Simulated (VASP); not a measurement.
Input:

```
CELL_PARAMETERS angstrom
     -2.70843     2.70843     4.34455
      2.70843    -2.70843     4.34455
      2.70843     2.70843    -4.34455
ATOMIC_POSITIONS crystal
  S  0.37500 0.35612 0.48112
  S  0.64388 0.12500 0.01888
  S  0.87500 0.89388 0.51888
  S  0.10612 0.62500 0.98112
  Si 0.00000 0.00000 0.00000
  Si 0.75000 0.25000 0.50000
```

Level of theory: PBE GGA with D3 dispersion (Becke-Johnson damping), VASP's PBE PAW potentials (set 64) (plane waves; VASP). Settings: 400 eV cut-off, Gaussian smearing of 0.050 eV, potentials S Si.

Q: Give the energies of bands 6 to 19 at the high-symmetry points, in eV from the valence-band maximum.

A: 
| band | Γ | X | P | N | M | S | R |
|---|---|---|---|---|---|---|---|
| 6 | -4.88 | -6.95 | -6.87 | -5.58 | -6.64 | -6.13 | -6.72 |
| 7 | -4.88 | -3.97 | -4.42 | -4.77 | -4.01 | -4.37 | -4.15 |
| 8 | -4.43 | -3.97 | -4.42 | -4.15 | -4.01 | -4.06 | -4.15 |
| 9 | -4.09 | -3.19 | -2.64 | -2.81 | -2.41 | -3.10 | -3.07 |
| 10 | -3.44 | -3.19 | -2.64 | -2.78 | -2.41 | -2.84 | -3.07 |
| 11 | -1.98 | -1.92 | -2.02 | -2.54 | -2.01 | -2.09 | -2.04 |
| 12 | -1.60 | -1.92 | -2.02 | -2.35 | -2.01 | -1.96 | -2.04 |
| 13 | -1.60 | -0.84 | -0.62 | -1.07 | -1.86 | -1.63 | -0.97 |
| 14 | -0.45 | -0.84 | -0.62 | -1.06 | -1.86 | -0.75 | -0.97 |
| 15 | -0.45 | -0.18 | -0.52 | -0.35 | -0.29 | -0.72 | -0.26 |
| 16 | -0.10 | -0.18 | -0.52 | -0.32 | -0.29 | -0.01 | -0.26 |
| 17 | 2.91 | 3.73 | 3.90 | 3.76 | 3.32 | 3.30 | 3.79 |
| 18 | 3.98 | 3.73 | 3.90 | 4.50 | 3.32 | 3.79 | 3.79 |
| 19 | 4.22 | 4.53 | 4.47 | 4.53 | 3.42 | 4.01 | 4.64 |

The gap is indirect, 2.91 eV, from the valence maximum at S0-Γ at 0.11 to the conduction minimum at Γ.

The structure comes from a measured SiS2 entry (I-42d) of the Crystallography Open Database, whose conditions weren't checked. It was relaxed first.
